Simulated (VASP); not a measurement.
# PdS2 (Fm-3m) in VASP: further runs

Runs on PdS2. Level: PBE. Tasks: single point.

Everything below comes from runs of VASP 6.6.1. Logs are shortened: lines on timing, memory, paths and dates and some standing lists are left out, and cuts for length are marked.

### 1 The cell of the first run

It takes space group Fm-3m (No. 225, cubic). The conventional cell has a = 5.956 Å, b = 5.956 Å, c = 5.956 Å, α = 90.00°, β = 90.00°, γ = 90.00°. Pd (site symmetry m-3m) has 8 S at 2.58 Å within 3.4 Å. Within 3.4 Å of S (site symmetry -43m) lie 4 Pd at 2.58 Å and 6 S at 2.98 Å.

### 2 Single point, PBE

Input file INCAR:

```
SYSTEM = PdS2
PREC = Accurate
ENCUT = 500
EDIFF = 1E-6
ISMEAR = -1
SIGMA = 0.02
LREAL = .False.
LASPH = .True.
NELM = 120
ALGO = Normal
ISIF = 2
LWAVE = .False.
LCHARG = .True.
GGA = PE
LELF = .True.
LVHAR = .True.
NBANDS = 18
GGA_COMPAT = .False.
```

Input file KPOINTS:

```
regular mesh
0
Gamma
  8 8 8
  0 0 0
```

Input file POSCAR:

```
PdS2
1.0
    0.0000000000      2.9779924546      2.9779924546
    2.9779924546      0.0000000000      2.9779924546
    2.9779924546      2.9779924546      0.0000000000
Pd S
1 2
Direct
    0.0000000000      0.0000000000      0.0000000000
    0.2500000000      0.2500000000      0.2500000000
    0.7500000000      0.7500000000      0.7500000000
```

Potentials or basis: VASP PAW PBE potentials, release 64 (Pd, S).

The run is started by

```
cat potpaw_PBE.64/Pd/POTCAR potpaw_PBE.64/S/POTCAR > POTCAR
mpirun -np 1 vasp_std > vasp.out
```

OUTCAR:

```text
SYSTEM = PdS2
   PREC = Accurate
   ENCUT = 500
   EDIFF = 1E-6
   ISMEAR = -1
   LREAL = .False.
   LASPH = .True.
   NELM = 120
   ISIF = 2
   GGA = PE

 ion  position               nearest neighbor table
   1  0.000  0.000  0.000-   3 2.58   3 2.58   3 2.58   2 2.58   3 2.58   2 2.58   2 2.58   2 2.58

   2  0.250  0.250  0.250-   1 2.58   1 2.58   1 2.58   1 2.58
   3  0.750  0.750  0.750-   1 2.58   1 2.58   1 2.58   1 2.58

  LATTYP: Found a face centered cubic cell.
 ALAT       =     5.9559849092

  Lattice vectors:

 A1 = (   0.0000000000,   2.9779924546,   2.9779924546)
 A2 = (   2.9779924546,   0.0000000000,   2.9779924546)
 A3 = (   2.9779924546,   2.9779924546,   0.0000000000)

Analysis of symmetry for initial positions (statically):
=====================================================================
 Subroutine PRICEL returns:
 Original cell was already a primitive cell.

 Routine SETGRP: Setting up the symmetry group for a
 face centered cubic supercell.

 Subroutine GETGRP returns: Found 48 space group operations
 (whereof 48 operations were pure point group operations)
 out of a pool of 48 trial point group operations.

The static configuration has the point symmetry O_h .

Analysis of symmetry for dynamics (positions and initial velocities):
=====================================================================
 Subroutine PRICEL returns:
 Original cell was already a primitive cell.

 Routine SETGRP: Setting up the symmetry group for a
 face centered cubic supercell.

 Subroutine GETGRP returns: Found 48 space group operations
 (whereof 48 operations were pure point group operations)
 out of a pool of 48 trial point group operations.

The dynamic configuration has the point symmetry O_h .

 Subroutine INISYM returns: Found 48 space group operations
 (whereof 48 operations are pure point group operations),
 and found     1 'primitive' translations

----------------------------------------------------------------------------------------

                                     Primitive cell

  volume of cell :      52.8203

  direct lattice vectors                    reciprocal lattice vectors
     0.000000000  2.977992455  2.977992455    -0.167898343  0.167898343  0.167898343
     2.977992455  0.000000000  2.977992455     0.167898343 -0.167898343  0.167898343
     2.977992455  2.977992455  0.000000000     0.167898343  0.167898343 -0.167898343

  length of vectors
     4.211517318  4.211517318  4.211517318     0.290808461  0.290808461  0.290808461

  position of ions in fractional coordinates (direct lattice)
     0.000000000  0.000000000  0.000000000
     0.250000000  0.250000000  0.250000000
     0.750000000  0.750000000  0.750000000

  ion indices of the primitive-cell ions
   primitive index   ion index
                 1           1
                 2           2
                 3           3

----------------------------------------------------------------------------------------

 KPOINTS: regular mesh

Automatic generation of k-mesh.
 Grid dimensions read from file:
 generate k-points for:    8    8    8

 Generating k-lattice:

  Cartesian coordinates                     Fractional coordinates (reciprocal lattice)
    -0.020987293  0.020987293  0.020987293     0.125000000  0.000000000  0.000000000
     0.020987293 -0.020987293  0.020987293     0.000000000  0.125000000  0.000000000
     0.020987293  0.020987293 -0.020987293     0.000000000  0.000000000  0.125000000

  Length of vectors
     0.036351058  0.036351058  0.036351058

  Shift w.r.t. Gamma in fractional coordinates (k-lattice)
     0.000000000  0.000000000  0.000000000

 Subroutine IBZKPT returns following result:
 ===========================================

 Found     29 irreducible k-points:

 Following reciprocal coordinates:
            Coordinates               Weight
  0.000000  0.000000  0.000000      1.000000
  0.125000  0.000000  0.000000      8.000000
  0.250000  0.000000  0.000000      8.000000
  0.375000  0.000000  0.000000      8.000000
  0.500000  0.000000  0.000000      4.000000
  0.125000  0.125000  0.000000      6.000000
[... 16 lines left out ...]
  0.500000  0.250000  0.125000     48.000000
 -0.375000  0.250000  0.125000     24.000000
 [... further k-points ...]
   k-points           NKPTS =     29   k-points in BZ     NKDIM =     29   number of bands    NBANDS=     18
   number of dos      NEDOS =    301   number of ions     NIONS =      3
   total plane-waves  NPLWV =  32768
   dimension x,y,z NGX =    32 NGY =   32 NGZ =   32
   dimension x,y,z NGXF=    64 NGYF=   64 NGZF=   64
   ions per type =               1   2
   NGX,Y,Z   is equivalent  to a cutoff of  12.63, 12.63, 12.63 a.u.
   NGXF,Y,Z  is equivalent  to a cutoff of  25.26, 25.26, 25.26 a.u.
 SYSTEM =  PdS2
   PREC   = accura    normal or accurate (medium, high low for compatibility)
   ISTART =      0    job   : 0-new  1-cont  2-samecut
   ICHARG =      2    charge: 1-file 2-atom 10-const
   ISPIN  =      1    spin polarized calculation?
   LNONCOLLINEAR =      F non collinear calculations
   LSORBIT =      F    spin-orbit coupling
   LASPH  =      T    aspherical Exc in radial PAW
   ENCUT  =  500.0 eV  36.75 Ry    6.06 a.u.   7.68  7.68  7.68*2*pi/ulx,y,z
   NELM   =    120;   NELMIN=  2; NELMDL= -5     # of ELM steps
   EDIFF  = 0.1E-05   stopping-criterion for ELM
   LREAL  =      F    real-space projection
   EDIFFG = 0.1E-04   stopping-criterion for IOM
   NSW    =      0    number of steps for IOM
   IBRION =     -1    ionic relax: 0-MD 1-quasi-New 2-CG
   NFREE  =      0    steps in history (QN), initial steepest desc. (CG)
   ISIF   =      2    stress and relaxation
   ISYM   =      2    0-nonsym 1-usesym 2-fastsym
   POTIM  = 0.5000    time-step for ionic-motion
   TEBEG  =    0.0;   TEEND  =   0.0 temperature during run
   PSTRESS=    0.0 pullay stress
   NELECT =      22.0000    total number of electrons
   NUPDOWN=      -1.0000    fix difference up-down
   EMIN   =  10.00;   EMAX   =-10.00  energy-range for DOS
   EFERMI =   0.00;   METHOD = LEGACY
   ISMEAR =    -1;   SIGMA  =   0.02  broadening in eV -4-tet -1-fermi 0-gaus
   EFERMI_NEDOS =   21; number of points for ismear=-14 and -15
   IALGO  =     38    algorithm
   IMIX   =      4    mixing-type and parameters
     AMIX     =   0.40;   BMIX     =  1.00
     AMIX_MAG =   1.60;   BMIX_MAG =  1.00
  volume/ion in A,a.u.               =      17.61       118.82
  Fermi-wavevector in a.u.,A,eV,Ry     =   1.222594  2.310367 20.337107  1.494735
  Thomas-Fermi vector in A             =   2.357735
   LORBIT       =      0    0 simple, 1 ext, 2 COOP (PROOUT), +10 PAW based schemes
   GGA     = PE    functional components
   LHFCALC =     F    Hartree Fock is set to
   AEXX    =    0.0000 exact exchange contribution
   IVDW    =     0    specifies the selected vdW correction
   LEPSILON=     F    determine dielectric tensor
   LRPA    =     F    only Hartree local field effects (RPA)
 non-spin polarized calculation
  energy-cutoff  :      500.00
  volume of cell :       52.82
 maximum number of plane-waves:      1363
   NGX = 15   NGY = 15   NGZ = 15

 number of electron      21.9999998 magnetization

 Free energy of the ion-electron system (eV)
  ---------------------------------------------------
  ext. energy  EPLUGINS =         0.00000000
  ---------------------------------------------------
  free energy    TOTEN  =       -12.77007661 eV

  energy without entropy =      -12.76176357  energy(sigma->0) =      -12.76592009

 E-fermi :   7.4153     XC(G=0): -10.8698

 val. band max:        7.4141633117   @ k =   0.1250   0.1250   0.0000
 cond. band min:       7.4179557949   @ k =  -0.2500   0.1250   0.0000
 fundamental gap:      0.0037924832
 Fermi energy:         7.4153119062

 k-point     1 :       0.0000    0.0000    0.0000
  band No.  band energies     occupation
      1      -8.1787      2.00000
      2      -3.9508      2.00000
      3       0.8914      2.00000
      4       0.8914      2.00000
      5       0.8914      2.00000
      6       3.7646      2.00000
[... 10 lines left out ...]
     17      12.1589      0.00000
     18      15.2596      0.00000

 k-point     2 :       0.1250    0.0000    0.0000
  band No.  band energies     occupation
      1      -8.0421      2.00000
      2      -4.2273      2.00000
      3       0.9810      2.00000
      4       0.9810      2.00000
      5       1.3077      2.00000
      6       3.6701      2.00000
[... 10 lines left out ...]
     17      12.9003      0.00000
     18      15.5795      0.00000

 k-point     3 :       0.2500    0.0000    0.0000
  band No.  band energies     occupation
      1      -7.6519      2.00000
      2      -4.8536      2.00000
      3       1.2155      2.00000
      4       1.2155      2.00000
      5       2.2870      2.00000
      6       3.5094      2.00000
[... 10 lines left out ...]
     17      14.4090      0.00000
     18      16.4918      0.00000

 k-point     4 :       0.3750    0.0000    0.0000
  band No.  band energies     occupation
      1      -7.0681      2.00000
      2      -5.5800      2.00000
      3       1.4753      2.00000
      4       1.4753      2.00000
      5       3.0905      2.00000
      6       3.3823      2.00000
[... 375 lines left out ...]
      4       1.4644      2.00000
      5       2.1817      2.00000
      6       3.2172      2.00000
[... 10 lines left out ...]
     17      15.3145      0.00000
     18      16.0018      0.00000

 k-point    23 :       0.5000    0.2500    0.1250
  band No.  band energies     occupation
      1      -6.8274      2.00000
      2      -5.6639      2.00000
      3       1.0808      2.00000
      4       1.5483      2.00000
      5       1.8978      2.00000
      6       3.1155      2.00000
[... 10 lines left out ...]
     17      16.0910      0.00000
     18      16.8544      0.00000

 k-point    24 :      -0.3750    0.2500    0.1250
  band No.  band energies     occupation
      1      -6.3209      2.00000
      2      -6.1554      2.00000
      3       1.0833      2.00000
      4       1.2989      2.00000
      5       2.0644      2.00000
      6       3.0681      2.00000
[... 10 lines left out ...]
     17      16.4695      0.00000
     18      17.1772      0.00000

 [... further k-points ...]
[... 5 lines left out ...]
  --------------------------------------------------------------------------------------
  -------------------------------------------------------------------------------------
  Total        0.2252348      0.2252348      0.2252348     -0.0000000      0.0000000      0.0000000
  in kB        6.8319604      6.8319604      6.8319604     -0.0000000      0.0000000      0.0000000
  external PRESSURE =       6.8319604 kB  Pullay stress =       0.0000000 kB

 VOLUME and BASIS-vectors are now :
 -----------------------------------------------------------------------------
  energy-cutoff  :      500.00
  volume of cell :       52.82
      direct lattice vectors                 reciprocal lattice vectors
     0.000000000  2.977992455  2.977992455    -0.167898343  0.167898343  0.167898343
     2.977992455  0.000000000  2.977992455     0.167898343 -0.167898343  0.167898343
     2.977992455  2.977992455  0.000000000     0.167898343  0.167898343 -0.167898343

 POSITION                                       TOTAL-FORCE (eV/Angst)
 -----------------------------------------------------------------------------------
      0.00000      0.00000      0.00000        -0.000000      0.000000      0.000000
      1.48900      1.48900      1.48900        -0.000000     -0.000000     -0.000000
      4.46699      4.46699      4.46699         0.000000      0.000000      0.000000
 -----------------------------------------------------------------------------------
    total drift:                                0.000000     -0.000000      0.000000

  FREE ENERGIE OF THE ION-ELECTRON SYSTEM (eV)
  ---------------------------------------------------
  free  energy   TOTEN  =       -12.7700766060 eV

  energy  without entropy=      -12.7617635663  energy(sigma->0) =      -12.76592009
```

Run time: 37 s. Hardware: 1 thread of Intel Xeon (Emerald Rapids), shared host; peak memory 0.18 GiB.

What came out:

- Free energy: -12.7701 eV
- Pressure: 0.7 GPa
- Band gap on the k mesh: zero (bands 11 and 12 overlap by 0.47 eV)

Caveat: the structure was generated, so it needn't be the stable form of PdS2.

### 3 Single point, PBE, non-collinear spin, zero start, spin-orbit coupling

Input file INCAR:

```
  PREC = Accurate
  ENCUT = 500
  EDIFF = 1E-6
  ISMEAR = -1
  SIGMA = 0.02
  LREAL = False
  LASPH = True
  NELM = 200
  ALGO = Normal
  ISIF = 2
  LWAVE = False
  LCHARG = True
  MAGMOM = 0 0 0 0 0 0 0 0 0
  LORBIT = 11
  LSORBIT = True
  GGA_COMPAT = False
  LORBMOM = True
  LMAXMIX = 4
  GGA = PE
  LVHAR = True
  NBANDS = 35
```

Input file KPOINTS:

```
regular mesh
0
Gamma
  8 8 8
```

POSCAR is that of step 2.

Potentials or basis: VASP PAW PBE potentials, release 64 (Pd, S).

The run is started by

```
cat potpaw_PBE.64/Pd/POTCAR potpaw_PBE.64/S/POTCAR > POTCAR
mpirun -np 1 vasp_ncl > vasp.out
```

It took 4.2 min on 1 thread of Intel Xeon 8481C, shared host; peak memory 0.34 GiB.

It converged, with:

| Property | Result |
| --- | --- |
| Free energy | -12.8197 eV |
| Pressure | 0.7 GPa |
| Net moment | 0.00 μB per cell |
| Valence electrons inside the program's atomic spheres | Pd 9.33; S 3.55 |

Moments on the atoms (μB; x, y, z):
```
Pd  0.00 0.00 0.00
S   0.00 0.00 0.00
S   0.00 0.00 0.00
```

Caveat: the structure was generated, so it needn't be the stable form of PdS2.
